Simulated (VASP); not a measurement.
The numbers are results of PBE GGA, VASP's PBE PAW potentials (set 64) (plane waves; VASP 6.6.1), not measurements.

A VASP calculation is set up with these files.

POSCAR:
```
Sn
4.5884160
  0.0000000000   0.7071067663   0.7071067663
  0.7071067663   0.0000000000   0.7071067663
  0.7071067663   0.7071067663   0.0000000000
Sn
2
direct
  0.0000000000   0.0000000000   0.0000000000
  0.2500000000   0.2500000000   0.2500000000
```

**INCAR**
```
LCHARG=.FALSE.
ALGO=Normal   # blocked Davidson
GGA=PE   # PBE
LMAXMIX=4
LREAL=.FALSE.
SIGMA=0.01
ISIF=2
PREC=Accurate
ISMEAR=2
SYSTEM=Sn
ENCUT=400   # plane-wave cut-off (eV)
NELM=100
LASPH=.TRUE.   # aspherical one-centre terms
LWAVE=.FALSE.
EDIFF=1E-6   # SCF stop (eV)
```

File KPOINTS:
```
kpoints
0
gamma
  6 6 6
0 0 0
```

POTCAR, in this order: Sn_d (PBE.64 set). Program: vasp_std.

What VASP printed:

### OUTCAR
```
 ion  position               nearest neighbor table
   1  0.000  0.000  0.000-   2 2.81   2 2.81   2 2.81   2 2.81
   2  0.250  0.250  0.250-   1 2.81   1 2.81   1 2.81   1 2.81
  LATTYP: Found a face centered cubic cell.
 ALAT       =     6.4890000000
 Subroutine PRICEL returns:
 Original cell was already a primitive cell.
 Subroutine GETGRP returns: Found 48 space group operations
The static configuration has the point symmetry T_d .
 The point group associated with its full space group is O_h .
The dynamic configuration has the point symmetry T_d .
 Subroutine INISYM returns: Found 48 space group operations
 Subroutine IBZKPT returns following result:
 Found     16 irreducible k-points:

 Following reciprocal coordinates:
            Coordinates               Weight
  0.000000  0.000000  0.000000      1.000000
  0.166667  0.000000  0.000000      8.000000
  0.333333  0.000000  0.000000      8.000000
  0.500000  0.000000  0.000000      4.000000
  0.166667  0.166667  0.000000      6.000000
  0.333333  0.166667  0.000000     24.000000
  0.500000  0.166667  0.000000     24.000000
 -0.333333  0.166667  0.000000     24.000000
 -0.166667  0.166667  0.000000     12.000000
  0.333333  0.333333  0.000000      6.000000
  0.500000  0.333333  0.000000     24.000000
 -0.333333  0.333333  0.000000     12.000000
  0.500000  0.500000  0.000000      3.000000
  0.500000  0.333333  0.166667     24.000000
 -0.333333  0.333333  0.166667     24.000000
 -0.333333  0.500000  0.166667     12.000000
   k-points           NKPTS =     16   k-points in BZ     NKDIM =     16   number of bands    NBANDS=     18
   number of dos      NEDOS =    301   number of ions     NIONS =      2
   total plane-waves  NPLWV =  27000
   dimension x,y,z NGX =    30 NGY =   30 NGZ =   30
   dimension x,y,z NGXF=    60 NGYF=   60 NGZF=   60
   ions per type =               2
   PREC   = accura    normal or accurate (medium, high low for compatibility)
...
```

### OSZICAR
```
       N       E                     dE             d eps       ncg     rms          rms(c)
DAV:   1     0.193935911269E+03    0.19394E+03   -0.13320E+04   576   0.194E+03
DAV:   2     0.105820918621E+02   -0.18335E+03   -0.18162E+03   582   0.404E+02
DAV:   3    -0.708471050118E+01   -0.17667E+02   -0.17592E+02   630   0.141E+02
DAV:   4    -0.764804902185E+01   -0.56334E+00   -0.56216E+00   656   0.277E+01
DAV:   5    -0.766934282926E+01   -0.21294E-01   -0.21293E-01   792   0.478E+00    0.326E+00
DAV:   6    -0.762605772392E+01    0.43285E-01   -0.29789E-02   690   0.236E+00    0.192E+00
DAV:   7    -0.760510187218E+01    0.20956E-01   -0.53397E-02   624   0.258E+00    0.173E-01
DAV:   8    -0.760701253322E+01   -0.19107E-02   -0.56032E-03   610   0.947E-01    0.591E-02
DAV:   9    -0.760742536865E+01   -0.41284E-03   -0.60499E-04   676   0.172E-01    0.176E-02
DAV:  10    -0.760743698209E+01   -0.11613E-04   -0.36192E-05   648   0.554E-02    0.575E-03
DAV:  11    -0.760744128677E+01   -0.43047E-05   -0.82812E-06   474   0.219E-02    0.165E-03
DAV:  12    -0.760744131037E+01   -0.23595E-07   -0.37636E-07   394   0.854E-03
   1 F= -.76074413E+01 E0= -.76074315E+01  d E =-.391798E-04
```

File OUTCAR:
```
------------------------ aborting loop because EDIFF is reached ----------------------------------------
  FORCE on cell =-STRESS in cart. coord.  units (eV):
  Direction    XX          YY          ZZ          XY          YZ          ZX
  --------------------------------------------------------------------------------------
  Total        1.3977907      1.3977907      1.3977907      0.0000000     -0.0000000     -0.0000000
  in kB       32.7853174     32.7853174     32.7853174      0.0000000     -0.0000000     -0.0000000
  external PRESSURE =      32.7853174 kB  Pullay stress =       0.0000000 kB
  volume of cell :       68.31
      direct lattice vectors                 reciprocal lattice vectors
     0.000000000  3.244500000  3.244500000    -0.154106950  0.154106950  0.154106950
     3.244500000  0.000000000  3.244500000     0.154106950 -0.154106950  0.154106950
     3.244500000  3.244500000  0.000000000     0.154106950  0.154106950 -0.154106950
 POSITION                                       TOTAL-FORCE (eV/Angst)
 -----------------------------------------------------------------------------------
      0.00000      0.00000      0.00000         0.000000      0.000000     -0.000000
      1.62225      1.62225      1.62225        -0.000000     -0.000000      0.000000
 -----------------------------------------------------------------------------------
    total drift:                                0.000000      0.000000      0.000000
  FREE ENERGIE OF THE ION-ELECTRON SYSTEM (eV)
  ---------------------------------------------------
  free  energy   TOTEN  =        -7.6074413104 eV

  energy  without entropy=       -7.6074021305  energy(sigma->0) =       -7.60743152
```
(Selected blocks of OUTCAR.)

OUTCAR:
```
 val. band max:        5.2927109841   @ k =   0.1667   0.0000   0.0000

 cond. band min:       5.6442063635   @ k =   0.5000   0.0000   0.0000


 Fermi energy:         5.6442063634

 k-point     1 :       0.0000    0.0000    0.0000
  band No.  band energies     occupation
      1     -16.0309      2.00000
      2     -16.0309      2.00000
      3     -16.0309      2.00000
      4     -15.9714      2.00000
      5     -15.9714      2.00000
      6     -15.6621      2.00000
      7     -15.6621      2.00000
      8     -15.6621      2.00000
      9     -15.6530      2.00000
     10     -15.6530      2.00000
     11      -4.9564      2.00000
     12       5.0161      2.00000
     13       5.7365      0.00000
     14       5.7365      0.00000
     15       5.7365      0.00000
     16       7.8089      0.00000
     17       7.8089      0.00000
     18       7.8090      0.00000

 k-point     2 :       0.1667    0.0000    0.0000
  band No.  band energies     occupation
      1     -16.0471      2.00000
      2     -16.0471      2.00000
      3     -16.0245      2.00000
      4     -15.9478      2.00000
      5     -15.9478      2.00000
      6     -15.6922      2.00000
      7     -15.6922      2.00000
      8     -15.6702      2.00000
      9     -15.6273      2.00000
     10     -15.6273      2.00000
     11      -4.6895      2.00000
     12       2.8473      2.00000
     13       5.2927      2.00000
     14       5.2927      2.00000
     15       6.2083      0.00000
     16       8.3747      0.00000
     17       8.3747      0.00000
     18       9.0079      0.00000

 k-point     3 :       0.3333    0.0000    0.0000
  band No.  band energies     occupation
      1     -16.0628      2.00000
      2     -16.0628      2.00000
      3     -16.0111      2.00000
      4     -15.9196      2.00000
      5     -15.9196      2.00000
      6     -15.7156      2.00000
      7     -15.7156      2.00000
      8     -15.6870      2.00000
      9     -15.6105      2.00000
...
```

Unless said otherwise, spin-orbit coupling is left out, though it shifts the bands of the heavy elements here.

The compound is Sn in the diamond structure, grey tin, stable below 13 °C. The cell was not relaxed at this level. The printed band edges don't mark a gap: the Fermi energy lies on the level at L (0.5 0 0), below the threefold level at Γ, so this run is metallic. The 6×6×6 mesh is coarse for such a band crossing. The run is one of a series of settings (ISMEAR = 2, SIGMA = 0.01 against the base run), some of them coarse on purpose.
